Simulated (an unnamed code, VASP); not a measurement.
# TiSe2 in two plane-wave programs, part 2 of 2

Wanted: the spread between two codes on one cell, functional and k mesh. The cell is taken from a series of runs on this material, whose earlier steps may have relaxed, scaled, displaced or heated it; both programs get it as it stands.

VASP 6.6.1 and the unnamed code.

So far: Set-up; VASP: zone-centre phonons, PBEsol.

## 3. The unnamed code: zone-centre phonons, PBEsol

Level of this step: the unnamed code beside VASP: Kohn-Sham DFT, plane waves, PBEsol (unnamed code).

The unnamed code runs on its PAW soft_1 files.

The same cell, functional, mesh and smearing now go to the unnamed code, which takes its cutoff from its data sets.

The input, input.yaml:

```yaml
crystal:
  lattice:
    - [3.6393211196, 0.0, 0.0]
    - [-1.8196605598, 3.1517445421, 0.0]
    - [0.0, 0.0, 29.9272]
  atoms:
    - { symbol: Ti, position: [0.0, 0.0, 0.3341441899] }
    - { symbol: Se, position: [0.3333333333, 0.6666666667, 0.3833986854] }
    - { symbol: Se, position: [0.6666666667, 0.3333333333, 0.2848896944] }
  periodic: [true, true, false]
kpoints:
  mp_grid: { grid: [15, 15, 1] }
hamiltonian:
  xc: pbesol
  pseudopotentials: { kind: paw, paw: { folder: soft_1 }, xc_functional: pbe }
scf:
  occupations: { method: methfessel_paxton, width: 0.2 }
output:
  eigenvalues: true
phonons:
  method: dfpt
```

Command:

```sh
dft run input.yaml --threads 4 --pin off --max-ram 16384MiB --backend cpu --events-out ev --progress --plain --runs-dir out
```

Numbers of over 12 decimals in the logs are rounded to 6 here.

The log of the run:

```text
Warning: crystal.symmetry: narrowed to the stabiliser of the run's FFT grids — unitary ops 12 → 6. A phonons.method: dfpt run fills in the rows of the dynamical matrix that it does not solve by its symmetry operations, which is exact only for operations that map its FFT grids onto themselves: filled in by any other, the frequencies could depend on the order in which like atoms are typed, or, by more than the grids' own error, on where the crystal sits among the grids' points. Excluded: 6 operations. The run can therefore solve more perturbations, solve them on more k-points, or both, and cost more. [rest of the remark cut]
Engine: dft, aarch64-unknown-linux-gnu
Pseudopotentials: kind: paw
Pseudopotential: Ti, paw, valence charge 12, recommended cutoff 420 eV (normal), soft_1/Ti.paw
Pseudopotential: Se, paw, valence charge 16, recommended cutoff 420 eV (normal), soft_1/Se.paw
Functional definition: PBEsol
  exchange = pbesol_x
  correlation = pbesol_c
Crystal: 3 atoms, lattice volume = 343.271 Å³
Basis set: ecut = 420 eV, 6641 PW (Γ), exchange–correlation on 50×50×432 points (8 copies of the dense FFT grid, shifted against one another)
Bands: 27, of which v1, the nominal top of the filled ones, is band 22 counted from 1 (21 counted from 0)
Symmetry: 12 space group operations
k-points: 64 of 225 (irreducible under 2 space group operations, time reversal used)
Non-local potential: Ti, projectors of the file, l = 0: 3, l = 1: 2, l = 2: 3, l = 3: 1
Non-local potential: Se, projectors of the file, l = 0: 2, l = 1: 2, l = 2: 3, l = 3: 1
PAW form: soft (Blöchl's): semilocal exchange-correlation on the pseudo side does not see the compensation charge
PAW frozen core: Ti, regenerated for the run's functional, and the local potential with it (the file was generated under x = pbe(κ = 0.804, μ = 0.219515), c = pbe(β = 0.066725))
PAW frozen core: Se, regenerated for the run's functional, and the local potential with it (the file was generated under x = pbe(κ = 0.804, μ = 0.219515), c = pbe(β = 0.066725))
PAW one-centre angular grid: Ti, 590 points (default); XC on 64 Gauss nodes
PAW one-centre angular grid: Se, 590 points (default); XC on 64 Gauss nodes
Initial density: superposition of atomic densities (neutral atoms: chi_scale 0, normalization atom)
Initial wavefunctions: pseudopotential atomic-orbital guess
Functional: x = pbesol(κ = 0.804, μ = 0.123457), c = pbesol(β = 0.046)
SCF iter   1: F=—  HF=-13326.197346 eV  |F-HF|=—  |Δ(HF+E_count)|=         —  Δρ=2.55e-2  dr2=2.74e0  ethr=3.10e-3  ⟨swp⟩=10.9  Hψ=9746  notcnv=0
preconditioner: auto → LDOS  [insulator: Δε(μ)=0.570 eV  Ē_g=7.549 eV  σ=0.200 eV  W_gap=0.83  n_scr=18 (ndim 8)  ℏωp=8.0 eV  f_vac=0.770  D(μ)=0.27/eV (n_scr^D=2)  ε∞_Penn≈2.1  β→1.0]
SCF iter   2: F=—  HF=-13329.735358 eV  |F-HF|=—  |Δ(HF+E_count)|=    3.54e0  S|Δr|=    0.00e0  Δρ=1.07e-1  dr2=6.42e1  ethr=3.10e-3  ⟨swp⟩=4.8  Hψ=5059  notcnv=0  recentre
SCF iter   3: F=—  HF=-13325.785119 eV  |F-HF|=—  |Δ(HF+E_count)|=    3.95e0  S|Δr|=    0.00e0  Δρ=1.69e-2  dr2=1.26e0  ethr=3.10e-3  ⟨swp⟩=4.5  Hψ=4605  notcnv=0  defer=1
SCF iter   4: F=—  HF=-13325.581506 eV  |F-HF|=—  |Δ(HF+E_count)|=   2.04e-1  S|Δr|=    0.00e0  Δρ=4.96e-3  dr2=1.11e-1  ethr=2.86e-3  ⟨swp⟩=2.9  Hψ=2873  notcnv=0
SCF iter   5: F=—  HF=-13325.557651 eV  |F-HF|=—  |Δ(HF+E_count)|=   2.39e-2  S|Δr|=    0.00e0  Δρ=1.27e-3  dr2=8.84e-3  ethr=2.53e-4  ⟨swp⟩=2.2  Hψ=2701  notcnv=0
SCF iter   6: F=—  HF=-13325.556662 eV  |F-HF|=—  |Δ(HF+E_count)|=   9.89e-4  S|Δr|=    0.00e0  Δρ=6.70e-5  dr2=1.23e-5  ethr=2.01e-5  ⟨swp⟩=2.0  Hψ=2450  notcnv=0
SCF iter   7: F=—  HF=-13325.556644 eV  |F-HF|=—  |Δ(HF+E_count)|=   1.76e-5  S|Δr|=    0.00e0  Δρ=2.08e-5  dr2=9.22e-7  ethr=2.80e-8  ⟨swp⟩=4.0  Hψ=4234  notcnv=0
SCF iter   8: F=—  HF=-13325.556698 eV  |F-HF|=—  |Δ(HF+E_count)|=   5.41e-5  S|Δr|=    0.00e0  Δρ=4.91e-6  dr2=8.21e-8  ethr=2.10e-9  ⟨swp⟩=3.0  Hψ=3660  notcnv=0
SCF iter   9: F=—  HF=-13325.556699 eV  |F-HF|=—  |Δ(HF+E_count)|=   1.18e-7  S|Δr|=    0.00e0  Δρ=3.71e-6  dr2=7.38e-8  ethr=1.87e-10  ⟨swp⟩=3.9  Hψ=4033  notcnv=0
SCF iter  10: F=—  HF=-13325.556699 eV  |F-HF|=—  |Δ(HF+E_count)|=   1.51e-8  S|Δr|=    0.00e0  Δρ=2.25e-7  dr2=2.90e-10  ethr=1.68e-10  ⟨swp⟩=1.7  Hψ=1914  notcnv=0
SCF iter  11: F=—  HF=-13325.556699 eV  |F-HF|=—  |Δ(HF+E_count)|=   1.82e-9  S|Δr|=    0.00e0  Δρ=9.70e-8  dr2=2.29e-11  ethr=1.00e-12  ⟨swp⟩=3.5  Hψ=3835  notcnv=0
SCF iter  12: F=-13325.556699 eV  HF=-13325.556699 eV  |F-HF|=1.64e-11  |Δ(HF+E_count)|=   1.43e-9  S|Δr|=    0.00e0  Δρ=1.63e-8  dr2=7.21e-13  ethr=1.00e-12  ⟨swp⟩=12.9  Hψ=10991  notcnv=0
SCF 1 converged in 12 iterations: F = -13325.556699 eV  dr2 = 7.21e-13
  greatest PAW one-centre occupation: 1.000 electrons in one spin orbital (limit 2), on the Se atom at site 2 (counted from 0), in its partial waves of l = 2
DFPT response loops at Γ: preconditioner auto → none (partly filled bands, converged f_vac=0.778); β = 0.50; Broyden in place of MSR1
SCF converged after 12 iterations
Stability not checked: this state was not tested for a lower state beside it, because cold or Methfessel-Paxton smearing, or corrected tetrahedra, fill the levels in a way that the test cannot read (fill_not_monotonic; see scf.lower_state_search)
Free energy (F): -13325.556699 eV
Harris-Foulkes:  -13325.556699 eV  (|F-HF|=1.64e-11)
Internal energy: -13325.561633 eV  (E = F + TS)
E sigma→0 (E₀):  -13325.557932 eV
Entropy (-TS):   0.004935 eV (1.645 meV/atom)
Fermi energy:    -5.439291 eV
Step filling:    the computed levels leave a gap of 0.0000 eV = 0.0 smearing widths at the electron count; against every level under it full and every level over it empty, smearing changes F+E_penalty+E_count by +1.139 meV and its σ→0 estimate by -0.095 meV
--- Per-component energies (eV) ---
  E_band       = -1583.851753
  E_kinetic    = 498.912574
  E_local      = -96888.181970  (includes V_loc(G=0)·N_el)
  E_nonlocal   = -645.014996
  E_hartree    = 48162.523121
  E_xc         = -283.673949
  E_vxc        = -324.624385  (∫ρ·V_xc dr)
  E_paw        = -5188.633709  (= ΣΔE_a)
  E_vpaw       = -549.988499  (= ΣTr[D̂ρ^β])
  E_aug_tail   = -0.000819  (compensation charges beyond the density's cutoff)
  E_ewald      = 41016.351825
  E_core_change = 2.156288  (= ΣΔE_core)
  E_smearing   = 0.004935  (= −TS)
  E_closure    = -0.000000  (closes the sum)
  Σ components = -13325.556699   (vs F -13325.556699, Δ=0.00e0)
--- Band table (eV; the first three rows and the last of 64) ---
  k-point 0: bands = [... 18 lower, -7.9597, -6.5660, -5.2512, -5.2512, -5.1684, -5.1684, -4.5720, -2.0196, ... 1 higher]
  k-point 1: bands = [... 18 lower, -7.9440, -6.4351, -5.8354, -5.6284, -4.9955, -4.8128, -4.4245, -2.2916, ... 1 higher]
  k-point 2: bands = [... 18 lower, -7.9022, -6.6814, -6.2137, -6.0218, -5.0181, -4.4920, -4.2174, -2.7576, ... 1 higher]
  k-point 63: bands = [... 18 lower, -8.2552, -8.0475, -7.7834, -6.9382, -4.7379, -4.2564, -4.1738, -3.0003, ... 1 higher]
--- Phonons (Γ-DFPT): 6 representative perturbations + reference, on 64 of 225 k-points (Σ response iterations 29) ---
  ASR residual: 3.254e-5 → 0.000e0 eV/Å²; symmetrization residual: 1.253e-5 eV/Å²
  The last average, over the group as it would stand without the narrowing to the FFT grids, took up to 1.415e-6 eV/Å² of the zone centre's force constants
  ASR residual per site (eV/Å²): 3.25e-5 1.33e-5 1.06e-5
  Γ frequencies (cm⁻¹): 0.00 0.00 0.00 125.07 125.07 136.56 136.56 183.72 269.87
  non-analytic LO–TO correction: not included (Born effective charges unavailable; polar crystals: no LO–TO splitting at Γ)
```

Elapsed: 4.5 min, on 4 threads of Arm Neoverse N1, shared host; peak memory 2.2 GiB.

Reading the cycles: dr2 is the Hartree energy of the density residual (eV), the measure of convergence; HF is the Harris–Foulkes estimate of the energy, which meets the free energy F at convergence.

## 4. Comparison

Known differences besides the potentials themselves: the unnamed code cuts the interaction across the vacuum, VASP repeats the sheet without a dipole correction; the data sets hold 44 valence electrons in the unnamed code (on its PAW soft_1 files) and 24 in VASP; the cutoff is 420 eV in the unnamed code and 500 eV in VASP; the unnamed code makes its cores anew for this functional, VASP keeps those of its PBE data sets. Total energies have different zeros and are not compared.

Compared:

```csv
quantity,unnamed code,VASP,difference
optical mode 1 to 2 (cm⁻¹),125.1,127.6,-1.99 %
optical mode 3 to 4 (cm⁻¹),136.6,137.2,-0.49 %
optical mode 5 (cm⁻¹),183.7,183.9,-0.10 %
optical mode 6 (cm⁻¹),269.9,270.7,-0.31 %
```

Modes are paired by rising frequency, not by their patterns, so a pair may set unlike modes beside each other; they are those without the splitting of longitudinal modes. Where the cell holds vacuum, a pressure given here is an average over it and none of the material.

## 5. Summary of results

```
r.m.s. difference of the optical zone-centre modes, each program's sorted by frequency (zone-centre phonons, PBEsol) : 1.6 cm⁻¹
difference in optical mode 1 to 2 (zone-centre phonons, PBEsol)                                                      : -2.0 %
```

In words: The r.m.s. difference of the optical zone-centre modes, each program's sorted by frequency is 1.6 cm⁻¹ (zone-centre phonons, PBEsol). The data sets hold unlike numbers of valence electrons (44 in the unnamed code and 24 in VASP), so part of the differences may come from the potentials. Among the rows given in per cent, the largest difference of the zone-centre phonons, PBEsol pair is in optical mode 1 to 2, -2.0 %. Such differences can come from data sets, numerical settings and the points named under the comparisons, not from the functional's error against experiment.

[Lines on the potential files, build, host, timing and source positions are cut from VASP's logs without a mark.]

[Logs are printed without paths, hosts, clocks, repeated set-up lines and the standing remarks that a program may print on its own settings, such as how far it seeks lower states.]

[Hosts, paths, dates, database ids (printed as entryN), source tags and the programs' standing remarks are cut or masked in the printed files.]

[VASP runs that did not converge can be left out without a line of their own.]
